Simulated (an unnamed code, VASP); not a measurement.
# Cross-check of GePt between VASP and the unnamed code

Wanted: the spread between two codes on one cell, functional and k mesh. The cell is generated by rule, not measured, and may not be a known phase. The cell is taken from a series of runs on this material, whose earlier steps may have relaxed, scaled, displaced or heated it; both programs get it as it stands.

Method: plane waves, with VASP 6.6.1 beside it; r2SCAN, in the unnamed code.

The structure was built from a prototype and need not be the compound's stable phase.

### 1. The starting structure

It takes space group Pm-3m (No. 221, cubic). Conventional cell: a = 3.152 Å, b = 3.152 Å, c = 3.152 Å, α = 90.00°, β = 90.00°, γ = 90.00°. Pt has 8 Ge at 2.73 Å nearest. Ge has 8 Pt at 2.73 Å nearest. Farther neighbours are not listed.

### 2. The unnamed code: single point, r2SCAN, pair 1

The unnamed code runs on its default PAW (the set named soft_2) files.

A single point takes one fixed geometry, so differences don't come from the geometry; what else differs is listed under the comparison.

Input file input.yaml:

```yaml
crystal:
  lattice:
    - [3.15233, 0.0, 0.0]
    - [0.0, 3.15233, 0.0]
    - [0.0, 0.0, 3.15233]
  atoms:
    - { symbol: Pt, position: [0.0, 0.0, 0.0] }
    - { symbol: Ge, position: [0.5, 0.5, 0.5] }
kpoints:
  mp_grid: { grid: [6, 6, 6] }
hamiltonian:
  xc: r2scan
scf:
  occupations: { method: gaussian, width: 0.1 }
output:
  forces: true
  stress: true
  eigenvalues: true
```

Command:

```bash
$ dft run input.yaml --threads 4 --pin off --max-ram 7168MiB --backend cpu --events-out ev --progress --plain --runs-dir out
```

Numbers of over 12 decimals in the logs are rounded to 6 here.

What it wrote:

```text
Engine: dft, aarch64-unknown-linux-gnu
Pseudopotentials: kind: paw
Pseudopotential: Pt, paw, valence charge 18, recommended cutoff 500 eV (meta_gga), Pt.paw
Pseudopotential: Ge, paw, valence charge 14, recommended cutoff 500 eV (meta_gga), Ge.paw
Functional definition: r2SCAN
  parameter k0 = 0.174
  parameter k1 = 0.065
  parameter a1 = 4.9479
  exchange = r2scan_x(k0 = k0, k1 = k1, a1 = a1)
  correlation = r2scan_c
Crystal: 2 atoms, lattice volume = 31.325 Å³
Basis set: ecut = 500 eV, 799 PW (Γ), exchange–correlation on 96×96×96 points (64 copies of the dense FFT grid, shifted against one another)
Bands: 20, of which v1, the nominal top of the filled ones, is band 16 counted from 1 (15 counted from 0)
Symmetry: 48 space group operations
Space group: Pm-3m (ITA 221), of the structure as read, at distance tolerance 3.2e-5 Å
k-points: 20 of 216
Non-local potential: Pt, projectors of the file, l = 0: 3, l = 1: 2, l = 2: 2, l = 3: 1
Non-local potential: Ge, projectors of the file, l = 0: 2, l = 1: 2, l = 2: 3, l = 3: 1
PAW form: soft (Blöchl's): semilocal exchange-correlation on the pseudo side does not see the compensation charge
PAW frozen core: Pt, regenerated for the run's functional (the file was generated under x = pbe(κ = 0.804, μ = 0.219515), c = pbe(β = 0.066725))
PAW frozen core: Ge, regenerated for the run's functional (the file was generated under x = pbe(κ = 0.804, μ = 0.219515), c = pbe(β = 0.066725))
PAW one-centre angular grid: Pt, 590 points (default); XC on 160 Gauss nodes
PAW one-centre angular grid: Ge, 590 points (default); XC on 160 Gauss nodes
Initial density: superposition of atomic densities (neutral atoms: chi_scale 0, normalization atom), corrected by the library's trained network
Initial wavefunctions: pseudopotential atomic-orbital guess
Functional: x = r2scan, c = r2scan; τ floored in thin density (d = 2e-4 eV/Å³)
SCF iter   1: F=—  HF=-16839.662005 eV  |F-HF|=—  |Δ(HF+E_count)|=         —  Δρ=1.15e-2  dr2=3.83e-2  dr2_τ=1.14e-2  ethr=1.77e-3  ⟨swp⟩=5.4  Hψ=1669  notcnv=0
preconditioner: auto → none  [insulator: Δε(μ)=0.219 eV  Ē_g=18.808 eV  σ=0.100 eV  W_gap=0.53  n_scr=6 (ndim 8)  ℏωp=32.5 eV  f_vac=0.000  D(μ)=1.51/eV (n_scr^D=18)  ε∞_Penn≈4.0]
SCF iter   2: F=—  HF=-16839.677218 eV  |F-HF|=—  |Δ(HF+E_count)|=   1.52e-2  Δρ=7.97e-3  dr2=2.75e-2  dr2_τ=5.69e-3  ethr=1.20e-4  ⟨swp⟩=3.0  Hψ=934  notcnv=0  defer=3
SCF iter   3: F=—  HF=-16839.672088 eV  |F-HF|=—  |Δ(HF+E_count)|=   5.13e-3  Δρ=2.88e-3  dr2=1.07e-3  dr2_τ=1.35e-4  ethr=8.61e-5  ⟨swp⟩=2.0  Hψ=518  notcnv=0  defer=3
SCF iter   4: F=—  HF=-16839.672197 eV  |F-HF|=—  |Δ(HF+E_count)|=   1.10e-4  Δρ=1.21e-3  dr2=1.22e-4  dr2_τ=2.05e-5  ethr=3.34e-6  ⟨swp⟩=2.0  Hψ=494  notcnv=0  defer=3
SCF iter   5: F=—  HF=-16839.672271 eV  |F-HF|=—  |Δ(HF+E_count)|=   7.39e-5  Δρ=1.67e-4  dr2=3.44e-6  dr2_τ=4.23e-7  ethr=3.82e-7  ⟨swp⟩=2.0  Hψ=520  notcnv=0  defer=3
SCF iter   6: F=—  HF=-16839.672270 eV  |F-HF|=—  |Δ(HF+E_count)|=   9.35e-7  Δρ=1.83e-5  dr2=3.16e-8  dr2_τ=1.55e-8  ethr=3.13e-10  ⟨swp⟩=4.0  Hψ=1811  notcnv=0
SCF iter   7: F=-16839.672270 eV  HF=-16839.672270 eV  |F-HF|=1.00e-9  |Δ(HF+E_count)|=   4.95e-8  Δρ=3.43e-6  dr2=1.47e-9  dr2_τ=1.03e-10  ethr=9.89e-11  ⟨swp⟩=2.0  Hψ=1334  notcnv=0
SCF 1 converged in 7 iterations: F = -16839.672270 eV  dr2 = 1.47e-9
  greatest PAW one-centre occupation: 1.000 electrons in one spin orbital (limit 2), on the Pt atom at site 0 (counted from 0), in its partial waves of l = 0
SCF converged after 7 iterations
Free energy (F): -16839.672270 eV
Harris-Foulkes:  -16839.672270 eV  (|F-HF|=1.00e-9)
Internal energy: -16839.663539 eV  (E = F + TS)
E sigma→0 (E₀):  -16839.667905 eV
Entropy (-TS):   -0.008731 eV (-4.366 meV/atom)
Fermi energy:    18.418440 eV
--- Per-component energies (eV) ---
  E_band       = -263.656114
  E_kinetic    = 751.333099
  E_local      = -3536.640807  (includes V_loc(G=0)·N_el)
  E_nonlocal   = 621.696677
  E_hartree    = 1451.492167
  E_xc         = -319.960721
  E_vxc        = -407.245789  (∫ρ·V_xc dr)
  E_paw        = -11513.387047  (= ΣΔE_a)
  E_vpaw       = -621.667177  (= ΣTr[D̂ρ^β])
  E_aug_tail   = 0.000171  (compensation charges beyond the density's cutoff)
  E_vtau       = 25.884553  (kinetic-family band-sum trace: ∫τ·v_τ [+ j·A + Jᵃ·Aᵃ] dr)
  E_ewald      = -4292.879818
  E_core_change = -1.317260  (= ΣΔE_core)
  E_smearing   = -0.008731  (= −TS)
  E_closure    = 0.000000  (closes the sum)
  Σ components = -16839.672270   (vs F -16839.672270, Δ=0.00e0)
--- Forces (eV/Å), atoms counted from 1 ---
  atom   1  Pt    -0.00000000    -0.00000000    -0.00000000
  atom   2  Ge     0.00000000    -0.00000000     0.00000000
  max |Σ_I F_I| component: 1.96e-29 eV/Å
--- Stress (GPa, compression-positive) ---
        1.487447      -0.000000      -0.000000
       -0.000000       1.487447       0.000000
       -0.000000       0.000000       1.487447
  P = ⅓ Tr σ = 1.4874 GPa (14.874 kbar)
--- Band table (eV; the first three rows and the last of 20) ---
  k-point 0: bands = [... 12 lower, 15.8322, 15.8322, 15.8322, 20.1696, 20.1696, 20.1696, 23.5736, 28.8802]
  k-point 1: bands = [... 12 lower, 15.2439, 15.2439, 15.8596, 17.9690, 21.2400, 21.2400, 25.2239, 28.0962]
  k-point 2: bands = [... 12 lower, 14.4188, 14.4188, 15.9152, 16.9196, 23.5096, 23.5096, 26.3006, 26.7862]
  k-point 19: bands = [... 12 lower, 12.7773, 16.9600, 16.9600, 20.9426, 20.9426, 20.9426, 22.7237, 22.7237]
```

Wall time 2 s (4 threads of Arm Neoverse N1, shared host); peak memory 0.36 GiB.

The run ends at a pressure of 1.49 GPa.

### 3. VASP: single point, r2SCAN, pair 1

The same cell, functional, mesh and smearing now go to VASP, with its own data sets.

Lines of VASP's logs that name or quote its potential files are left out.

Input file INCAR:

```
SYSTEM = GePt
PREC = Accurate
ENCUT = 550
EDIFF = 1E-06
NELM = 120
ISMEAR = 0
SIGMA = 0.1
LREAL = .FALSE.
ALGO = Normal
METAGGA = R2SCAN
LASPH = .TRUE.
NBANDS = 18
LORBIT = 11
LWAVE = .FALSE.
LCHARG = .FALSE.
ISIF = 2
GGA_COMPAT = .FALSE.
LMIXTAU = .TRUE.
KPAR = 2
```

Input file POSCAR:

```
GePt
1.0
    3.1523300000      0.0000000000      0.0000000000
    0.0000000000      3.1523300000      0.0000000000
    0.0000000000      0.0000000000      3.1523300000
Pt Ge
1 1
Direct
    0.0000000000      0.0000000000      0.0000000000
    0.5000000000      0.5000000000      0.5000000000
```

Input file KPOINTS:

```
Automatic mesh
0
Gamma
6 6 6
0 0 0
```

The projector-augmented-wave data sets are Pt and Ge_d (PBE family, release 64).

Command:

```bash
$ mpirun -np 2 vasp_std
```

What it wrote:

```text
[banner, memory and clock lines left out]
running    2 mpi-ranks, on    1 nodes
 distrk:  each k-point on    1 cores,    2 groups
 distr:  one band on    1 cores,    1 groups

 POSCAR found type information on POSCAR PtGe
 POSCAR found :  2 types and       2 ions
|                                                                             |
|               ----> ADVICE to this user running VASP <----                  |
|                                                                             |
|     You enforced a specific xc type in the INCAR file but a different       |
|     [... a line on the potential file left out ...]
|     I HOPE YOU KNOW WHAT YOU ARE DOING!                                     |
|                                                                             |

 LDA part: xc-table for (None), standard interpolation
 POSCAR, INCAR and KPOINTS ok, starting setup
 FFT: planning ... GRIDC
 FFT: planning ... GRID_SOFT
 FFT: planning ... GRID
 WAVECAR not read
 entering main loop
       N       E                     dE             d eps       ncg     rms          rms(c)
DAV:   1     0.106176757469E+03    0.10618E+03   -0.12937E+04   842   0.354E+03
DAV:   2    -0.532167220675E+02   -0.15939E+03   -0.15433E+03   746   0.566E+02
DAV:   3    -0.697400799636E+02   -0.16523E+02   -0.16314E+02   790   0.115E+02
DAV:   4    -0.700948811340E+02   -0.35480E+00   -0.35458E+00   806   0.166E+01
DAV:   5    -0.701012940492E+02   -0.64129E-02   -0.64126E-02   804   0.251E+00    0.104E+01
DAV:   6    -0.653509743253E+02    0.47503E+01   -0.40901E+00   754   0.158E+01    0.623E+00
DAV:   7    -0.653592533769E+02   -0.82791E-02   -0.36239E-01   768   0.481E+00    0.360E+00
DAV:   8    -0.653591620071E+02    0.91370E-04   -0.83065E-02   748   0.179E+00    0.829E-01
DAV:   9    -0.653661896344E+02   -0.70276E-02   -0.35586E-02   766   0.169E+00    0.844E-02
DAV:  10    -0.653682268188E+02   -0.20372E-02   -0.31684E-03   736   0.560E-01    0.765E-02
DAV:  11    -0.653685937937E+02   -0.36697E-03   -0.48008E-04   732   0.224E-01    0.520E-02
DAV:  12    -0.653687724098E+02   -0.17862E-03   -0.21845E-04   730   0.152E-01    0.762E-03
DAV:  13    -0.653688122147E+02   -0.39805E-04   -0.49295E-05   732   0.647E-02    0.498E-03
DAV:  14    -0.653688130896E+02   -0.87489E-06   -0.20346E-06   756   0.116E-02
   1 F= -.65368813E+02 E0= -.65364431E+02  d E =-.876367E-02
```

OUTCAR, selected parts (step 3):

```text
ion  position               nearest neighbor table
   1  0.000  0.000  0.000-   2 2.73   2 2.73   2 2.73   2 2.73   2 2.73   2 2.73   2 2.73   2 2.73

  LATTYP: Found a simple cubic cell.
 ALAT       =     3.1523300000

 Subroutine GETGRP returns: Found 48 space group operations
 (whereof 48 operations were pure point group operations)

The static configuration has the point symmetry O_h .

 Found     20 irreducible k-points:

   k-points           NKPTS =     20   k-points in BZ     NKDIM =     20   number of bands    NBANDS=     18

   dimension x,y,z NGX =    24 NGY =   24 NGZ =   24
   dimension x,y,z NGXF=    48 NGYF=   48 NGZF=   48

   ENCUT  =  550.0 eV  40.42 Ry    6.36 a.u.   6.03  6.03  6.03*2*pi/ulx,y,z

   NELECT =      24.0000    total number of electrons

 k-points in reciprocal lattice and weights: Automatic mesh
   0.00000000  0.00000000  0.00000000       0.005
   0.16666667  0.00000000  0.00000000       0.028
   0.33333333  0.00000000  0.00000000       0.028
   0.50000000  0.00000000  0.00000000       0.014
   0.16666667  0.16666667  0.00000000       0.056
   0.33333333  0.16666667  0.00000000       0.111
   0.50000000  0.16666667  0.00000000       0.056
   0.33333333  0.33333333  0.00000000       0.056
   0.50000000  0.33333333  0.00000000       0.056
[...]
0.50000000  0.50000000  0.33333333       0.028
   0.50000000  0.50000000  0.50000000       0.005

 average (electrostatic) potential at core
       1 -69.6518       2 -74.8217

 E-fermi :   9.9818

 k-point     1 :       0.0000    0.0000    0.0000
  band No.  band energies     occupation
    ...
      7       4.6698      2.00000
      8       4.6698      2.00000
      9       7.4023      2.00000
     10       7.4023      2.00000
     11       7.4023      2.00000
     12      11.7278      0.00000
     13      11.7278      0.00000
     14      11.7278      0.00000
     15      15.1129      0.00000
     16      20.4782      0.00000
    ...

 k-point     2 :       0.1667    0.0000    0.0000
  band No.  band energies     occupation
    ...
      8       4.7701      2.00000
      9       6.8125      2.00000
     10       6.8125      2.00000
     11       7.4290      2.00000
     12       9.5258      2.00000
     13      12.8001      0.00000
     14      12.8001      0.00000
     15      16.7692      0.00000
     16      19.6934      0.00000
     17      22.3420      0.00000
    ...

 k-point     3 :       0.3333    0.0000    0.0000
  band No.  band energies     occupation
    ...
      8       4.9827      2.00000
      9       5.9862      2.00000
     10       5.9862      2.00000
     11       7.4830      2.00000
     12       8.4848      2.00000
     13      15.0734      0.00000
     14      15.0734      0.00000
     15      17.8483      0.00000
     16      18.3817      0.00000
     17      22.2494      0.00000
    ...

  Total        0.3030435      0.3030435      0.3030435     -0.0000000     -0.0000000      0.0000000
  in kB       15.4996027     15.4996027     15.4996027     -0.0000000     -0.0000000      0.0000000
  external PRESSURE =      15.4996027 kB  Pullay stress =       0.0000000 kB

  energy-cutoff  :      550.00
  volume of cell :       31.33
      direct lattice vectors                 reciprocal lattice vectors
     3.152330000  0.000000000  0.000000000     0.317225671  0.000000000  0.000000000
     0.000000000  3.152330000  0.000000000     0.000000000  0.317225671  0.000000000
     0.000000000  0.000000000  3.152330000     0.000000000  0.000000000  0.317225671

 POSITION                                       TOTAL-FORCE (eV/Angst)
 -----------------------------------------------------------------------------------
      0.00000      0.00000      0.00000         0.000000      0.000000      0.000000
      1.57617      1.57617      1.57617         0.000000      0.000000      0.000000
 -----------------------------------------------------------------------------------
    total drift:                                0.000000      0.000000     -0.000000

  FREE ENERGIE OF THE ION-ELECTRON SYSTEM (eV)
  ---------------------------------------------------
  free  energy   TOTEN  =       -65.3688130896 eV

  energy  without entropy=      -65.3600494146  energy(sigma->0) =      -65.36443125

 total charge
# of ion       s       p       d       tot
------------------------------------------
    1        0.623   0.476   8.212   9.311
    2        1.161   1.020  10.084  12.265
--------------------------------------------------
tot          1.784   1.496  18.296  21.576

[... 3 further parts left out ...]
```

The k-mesh is coarse for a metal.

The run ends at a pressure of 1.55 GPa.

### 4. Differences

Known differences besides the potentials themselves: VASP keeps PBE cores, the unnamed code makes them for the functional; the data sets hold 32 valence electrons in the unnamed code (on its default PAW (the set named soft_2) files) and 24 in VASP; the cutoff is 500 eV in the unnamed code and 550 eV in VASP. Total energies have different zeros and are not compared.

The two programs side by side:

| quantity | unnamed code | VASP | difference |
| --- | --- | --- | --- |
| pressure (GPa) | 1.49 | 1.55 | -0.06 |

### 5. VASP: single point, r2SCAN, pair 2

A single point takes one fixed geometry, so differences don't come from the geometry; what else differs is listed under the comparison. This pair takes another cell of the material, with 4 atoms against 2 for the pair before.

Changes to INCAR since step 3:

```diff
@@ -5,4 +5,4 @@
 NELM = 120
-ISMEAR = 0
-SIGMA = 0.1
+ISMEAR = 1
+SIGMA = 0.2
 LREAL = .FALSE.
@@ -11,3 +11,3 @@
 LASPH = .TRUE.
-NBANDS = 18
+NBANDS = 30
 LORBIT = 11
```

Input file POSCAR:

```
GePt
1.0
   -3.1569466852      0.0000000000      0.0000000000
    0.0000000000     -3.1569466852     -3.1569466852
    0.0000000000     -3.1569466852      3.1569466852
Pt Ge
2 2
Direct
    0.0000000000      0.5000000000      0.5000000000
    0.0000000000      0.0000000000      0.0000000000
    0.5000000000      0.0000000000      0.5000000000
    0.5000000000      0.5000000000      0.0000000000
```

Input file KPOINTS:

```
Automatic mesh
0
Gamma
14 10 10
0 0 0
```

Command:

```bash
$ mpirun -np 2 vasp_std
```

What it wrote:

```text
[banner, memory and clock lines left out]
running    2 mpi-ranks, on    1 nodes
[...]
[... a notice as in an earlier step ...]

 LDA part: xc-table for (None), standard interpolation
 POSCAR, INCAR and KPOINTS ok, starting setup
[...]
entering main loop
       N       E                     dE             d eps       ncg     rms          rms(c)
DAV:   1     0.355348196553E+03    0.35535E+03   -0.24386E+04 13010   0.430E+03
DAV:   2    -0.699376528834E+02   -0.42529E+03   -0.40525E+03 10168   0.932E+02
DAV:   3    -0.137163546900E+03   -0.67226E+02   -0.64251E+02 11280   0.192E+02
DAV:   4    -0.140259926334E+03   -0.30964E+01   -0.30545E+01 11764   0.456E+01
[...]
DAV:  14    -0.130863722746E+03   -0.96934E-04   -0.92244E-05 10978   0.669E-02    0.123E-02
DAV:  15    -0.130863719844E+03    0.29020E-05   -0.73261E-06  9570   0.189E-02    0.604E-03
DAV:  16    -0.130863720324E+03   -0.47918E-06   -0.41798E-07  5724   0.469E-03
   1 F= -.13086372E+03 E0= -.13086397E+03  d E =0.744404E-03
```

OUTCAR, selected parts (step 5):

```text
  Total       -0.0867058      0.0432413      0.0432413      0.0000000      0.0000000      0.0000000
  in kB       -2.2076333      1.1009745      1.1009745      0.0000000      0.0000000      0.0000000
  external PRESSURE =      -0.0018947 kB  Pullay stress =       0.0000000 kB

 POSITION                                       TOTAL-FORCE (eV/Angst)
 -----------------------------------------------------------------------------------
      0.00000     -3.15695      0.00000        -0.000000      0.000000     -0.000000
      0.00000      0.00000      0.00000        -0.000000      0.000000     -0.000000
     -1.57847     -1.57847      1.57847         0.000000     -0.000000      0.000000
     -1.57847     -1.57847     -1.57847         0.000000     -0.000000     -0.000000
 -----------------------------------------------------------------------------------
    total drift:                               -0.000000      0.000000     -0.000000

  FREE ENERGIE OF THE ION-ELECTRON SYSTEM (eV)
  ---------------------------------------------------
  free  energy   TOTEN  =      -130.8637203237 eV

  energy  without entropy=     -130.8644647273  energy(sigma->0) =     -130.86396846

[... 3 further parts left out ...]
[key lines of the parts left out:]
E-fermi :   9.8289
```

The run ends at a pressure of 0.00 GPa.

### 6. The unnamed code: single point, r2SCAN, pair 2

The same cell, functional, mesh and smearing now go to the unnamed code, which takes its cutoff from its data sets.

The cell is taken from a series of runs on this material, whose earlier steps may have relaxed, scaled, displaced or heated it; both programs get it as it stands.

Input file input.yaml:

```yaml
crystal:
  lattice:
    - [-3.1569466852, 0.0, 0.0]
    - [0.0, -3.1569466852, -3.1569466852]
    - [0.0, -3.1569466852, 3.1569466852]
  atoms:
    - { symbol: Pt, position: [0.0, 0.5, 0.5] }
    - { symbol: Pt, position: [0.0, 0.0, 0.0] }
    - { symbol: Ge, position: [0.5, 0.0, 0.5] }
    - { symbol: Ge, position: [0.5, 0.5, 0.0] }
kpoints:
  mp_grid: { grid: [14, 10, 10] }
hamiltonian:
  xc: r2scan
scf:
  occupations: { method: methfessel_paxton, width: 0.2 }
output:
  forces: true
  stress: true
  eigenvalues: true
```

Command:

```bash
$ dft run input.yaml --threads 4 --pin off --max-ram 7168MiB --backend cpu --events-out ev --progress --plain --runs-dir out
```

What it wrote:

```text
[...]
Crystal: 4 atoms, lattice volume = 62.926 Å³
Basis set: ecut = 500 eV, 1583 PW (Γ), exchange–correlation on 96×144×144 points (64 copies of the dense FFT grid, shifted against one another)
Bands: 39, of which v1, the nominal top of the filled ones, is band 32 counted from 1 (31 counted from 0)
Symmetry: 32 space group operations
[...]
k-points: 168 of 1400
[...]
k-point 0: bands = [... 28 lower, 15.7297, 15.7310, 16.7793, 18.3283, 19.3592, 20.0638, 20.0638, 20.0650, ... 3 higher]
  k-point 1: bands = [... 28 lower, 15.6295, 15.7048, 16.8465, 18.4742, 19.6470, 19.6997, 19.9501, 20.2811, ... 3 higher]
  k-point 2: bands = [... 28 lower, 15.3903, 15.6334, 17.0409, 18.5707, 19.1138, 19.6391, 20.6817, 20.8583, ... 3 higher]
  k-point 167: bands = [... 28 lower, 14.7985, 14.7985, 16.7786, 16.7786, 18.3274, 18.3274, 19.3593, 19.3593, ... 3 higher]
[key lines of the parts left out:]
SCF converged after 7 iterations
Free energy (F): -33679.470257 eV
Fermi energy:    18.232432 eV
P = ⅓ Tr σ = -0.1119 GPa (-1.119 kbar)
```

The job ended after 21 s (4 threads of Arm Neoverse N1, shared host; peak memory 0.74 GiB).

The run ends at a pressure of -0.11 GPa.

### 7. Differences

What differs besides the data sets and the points named for the pairs above, as far as they apply: the data sets hold 64 valence electrons in the unnamed code (on its default PAW (the set named soft_2) files) and 48 in VASP. Total energies have different zeros and are not compared.

Both answers:

| quantity | unnamed code | VASP | difference |
| --- | --- | --- | --- |
| pressure (GPa) | -0.11 | 0.00 | -0.11 |

(Continued in part 2 of 2.)

[Lines on the potential files, build, host, timing and source positions are cut from VASP's logs without a mark.]

[Logs are printed without paths, hosts, clocks, repeated set-up lines and the standing remarks that a program may print on its own settings, such as how far it seeks lower states.]

[Hosts, paths, dates, database ids (printed as entryN), source tags and the programs' standing remarks are cut or masked in the printed files.]

[VASP runs that did not converge can be left out without a line of their own.]
